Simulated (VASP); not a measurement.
Level of theory: PBE GGA, VASP's PBE PAW potentials (set 64) (plane waves; VASP 6.6.1).

VASP input:

File POSCAR:
```
PbTe(100) slab
1
    4.6441063794     0.0000000000     0.0000000000
    0.0000000000     4.6441063794     0.0000000000
    0.0000000000     0.0000000000    28.3857278522
Te Pb
4 4
Direct
  0.0000000000   0.5000000000   0.4420067444
  0.5000000000   1.0000000000   0.3248262555
  0.0000000000   0.5000000000   0.6751737445
  0.5000000000   0.0000000000   0.5579932556
  0.0000000000   0.5000000000   0.3337831788
  0.5000000000   0.0000000000   0.4346621403
  0.0000000000   0.5000000000   0.5653378597
  0.5000000000   0.0000000000   0.6662168212
```

INCAR:
```
SYSTEM = PbTe(100) slab
PREC = Normal
ENCUT = 400
EDIFF = 1E-6
NELM = 100
ALGO = Normal
LREAL = .FALSE.
LASPH = .TRUE.
ISMEAR = 0
SIGMA = 0.05
GGA = PE
LMAXMIX = 4
LWAVE = .FALSE.
LCHARG = .FALSE.
NELMIN = 4
LDIPOL = .TRUE.
IDIPOL = 3
DIPOL = 0.5 0.5 0.5
LVHAR = .TRUE.
LORBIT = 11
```

File KPOINTS:
```
kpoints
0
gamma
 5 5 1
```

POTCAR, in this order: Te Pb_d (PBE.64 set). Program: vasp_std. Read from the step before: WAVECAR.

Output

File OUTCAR:
```
 ion  position               nearest neighbor table
   1  0.000  0.500  0.442-   5 3.07   6 3.29   6 3.29   6 3.29   6 3.29   7 3.50
   2  0.500  0.000  0.325-   6 3.12   5 3.29   5 3.29   5 3.29   5 3.29
   3  0.000  0.500  0.675-   7 3.12   8 3.29   8 3.29   8 3.29   8 3.29
   4  0.500  0.000  0.558-   8 3.07   7 3.29   7 3.29   7 3.29   7 3.29   6 3.50
   5  0.000  0.500  0.334-   1 3.07   2 3.29   2 3.29   2 3.29   2 3.29
   6  0.500  0.000  0.435-   2 3.12   1 3.29   1 3.29   1 3.29   1 3.29   4 3.50
   7  0.000  0.500  0.565-   3 3.12   4 3.29   4 3.29   4 3.29   4 3.29   1 3.50
   8  0.500  0.000  0.666-   4 3.07   3 3.29   3 3.29   3 3.29   3 3.29
  LATTYP: Found a simple tetragonal cell.
 ALAT       =     4.6441063794
 C/A-ratio  =     6.1122044874
 Subroutine PRICEL returns:
 Original cell was already a primitive cell.
 Subroutine GETGRP returns: Found 16 space group operations
The static configuration has the point symmetry D_2d.
 The point group associated with its full space group is D_4h.
The dynamic configuration has the point symmetry D_2d.
 Subroutine INISYM returns: Found 16 space group operations
 Subroutine IBZKPT returns following result:
 Found      6 irreducible k-points:

 Following reciprocal coordinates:
            Coordinates               Weight
  0.000000  0.000000  0.000000      1.000000
  0.200000  0.000000  0.000000      4.000000
  0.400000  0.000000  0.000000      4.000000
  0.200000  0.200000  0.000000      4.000000
  0.400000  0.200000  0.000000      8.000000
  0.400000  0.400000  0.000000      4.000000
   k-points           NKPTS =      6   k-points in BZ     NKDIM =      6   number of bands    NBANDS=     48
   number of dos      NEDOS =    301   number of ions     NIONS =      8
   total plane-waves  NPLWV =  80640
   dimension x,y,z NGX =    24 NGY =   24 NGZ =  140
   dimension x,y,z NGXF=    48 NGYF=   48 NGZF=  280
   ions per type =               4   4
   PREC   = normal    normal or accurate (medium, high low for compatibility)
   ISTART =      1    job   : 0-new  1-cont  2-samecut
   ICHARG =      0    charge: 1-file 2-atom 10-const
   ISPIN  =      1    spin polarized calculation?
   LNONCOLLINEAR =      F non collinear calculations
   LSORBIT =      F    spin-orbit coupling
   INIWAV =      1    electr: 0-lowe 1-rand  2-diag
   ENCUT  =  400.0 eV  29.40 Ry    5.42 a.u.   7.57  7.57 46.29*2*pi/ulx,y,z
   NELM   =    100;   NELMIN=  4; NELMDL=  0     # of ELM steps
   EDIFF  = 0.1E-05   stopping-criterion for ELM
   LREAL  =      F    real-space projection
   NLSPLINE    = F    spline interpolate recip. space projectors
   LMAXMIX     =    4 max onsite mixed and CHGCAR
   VOSKOWN=      0    Vosko Wilk Nusair interpolation
   EDIFFG = 0.1E-04   stopping-criterion for IOM
   NSW    =      0    number of steps for IOM
   NBLOCK =      1;   KBLOCK =      1    inner block; outer block
   IBRION =     -1    ionic relax: 0-MD 1-quasi-New 2-CG
   NFREE  =      0    steps in history (QN), initial steepest desc. (CG)
   ISIF   =      2    stress and relaxation
   ISYM   =      2    0-nonsym 1-usesym 2-fastsym
   TEIN   =    0.0    initial temperature
   TEBEG  =    0.0;   TEEND  =   0.0 temperature during run
   SMASS  =  -3.00    Nose mass-parameter (am)
   PSTRESS=    0.0 pullay stress
   NELECT =      80.0000    total number of electrons
   EFERMI =   0.00;   METHOD = LEGACY
   ISMEAR =     0;   SIGMA  =   0.05  broadening in eV -4-tet -1-fermi 0-gaus
   IALGO  =     38    algorithm
   LDIAG  =      T    sub-space diagonalisation (order eigenvalues)
   IMIX   =      4    mixing-type and parameters
     AMIX     =   0.40;   BMIX     =  1.00
     AMIX_MAG =   1.60;   BMIX_MAG =  1.00
     AMIN     =   0.10
   GGA     = PE    functional components
   VOSKOWN =     0    Vosko Wilk Nusair interpolation
   LHFCALC =     F    Hartree Fock is set to
   LHFONE  =     F    Hartree Fock one center treatment
   AEXX    =    0.0000 exact exchange contribution
...
```

File OSZICAR:
```
       N       E                     dE             d eps       ncg     rms          rms(c)
DAV:   1    -0.297053881785E+02   -0.29705E+02   -0.77264E-06   616   0.195E-02    0.303E-03
DAV:   2    -0.297053881560E+02    0.22491E-07   -0.94221E-07   440   0.113E-02    0.134E-03
DAV:   3    -0.297053882247E+02   -0.68658E-07   -0.42870E-07   408   0.453E-03    0.983E-04
DAV:   4    -0.297053882274E+02   -0.27285E-08   -0.11065E-07   384   0.277E-03
   1 F= -.29705388E+02 E0= -.29705388E+02  d E =-.238541E-15
```

OUTCAR:
```
------------------------ aborting loop because EDIFF is reached ----------------------------------------
  FORCE on cell =-STRESS in cart. coord.  units (eV):
  Direction    XX          YY          ZZ          XY          YZ          ZX
  --------------------------------------------------------------------------------------
  Total       -0.2045772     -0.2045772     -0.1044678      0.0000000      0.0000000      0.0000000
  in kB       -0.5353815     -0.5353815     -0.2733938      0.0000000      0.0000000      0.0000000
  external PRESSURE =      -0.4480523 kB  Pullay stress =       0.0000000 kB
  volume of cell :      612.22
      direct lattice vectors                 reciprocal lattice vectors
     4.644106379  0.000000000  0.000000000     0.215326678  0.000000000  0.000000000
     0.000000000  4.644106379  0.000000000     0.000000000  0.215326678  0.000000000
     0.000000000  0.000000000 28.385727852     0.000000000  0.000000000  0.035228972
 POSITION                                       TOTAL-FORCE (eV/Angst)
 -----------------------------------------------------------------------------------
      0.00000      2.32205     12.54668         0.000000     -0.000000      0.004298
      2.32205      0.00000      9.22043        -0.000000     -0.000000      0.017372
      0.00000      2.32205     19.16530        -0.000000      0.000000     -0.017372
      2.32205      0.00000     15.83904        -0.000000      0.000000     -0.004298
      0.00000      2.32205      9.47468         0.000000      0.000000     -0.005167
      2.32205      0.00000     12.33820         0.000000      0.000000     -0.031502
      0.00000      2.32205     16.04753        -0.000000      0.000000      0.031502
      2.32205      0.00000     18.91105        -0.000000      0.000000      0.005167
 -----------------------------------------------------------------------------------
    total drift:                                0.000000      0.000000      0.000000
  FREE ENERGIE OF THE ION-ELECTRON SYSTEM (eV)
  ---------------------------------------------------
  free  energy   TOTEN  =       -29.7053882274 eV

  energy  without entropy=      -29.7053882274  energy(sigma->0) =      -29.70538823

 total charge

# of ion       s       p       d       tot
------------------------------------------
    1        1.373   1.991   0.016   3.381
    2        1.376   1.985   0.014   3.374
    3        1.376   1.985   0.014   3.374
    4        1.373   1.991   0.016   3.381
    5        1.455   0.570   9.826  11.851
    6        1.460   0.563   9.830  11.853
    7        1.460   0.563   9.830  11.853
    8        1.455   0.570   9.826  11.851
--------------------------------------------------
tot         11.330  10.218  39.372  60.919
```
(Selected blocks of OUTCAR.)

The cell is a thin slab with vacuum, built from PbTe (rock salt): (100) face.
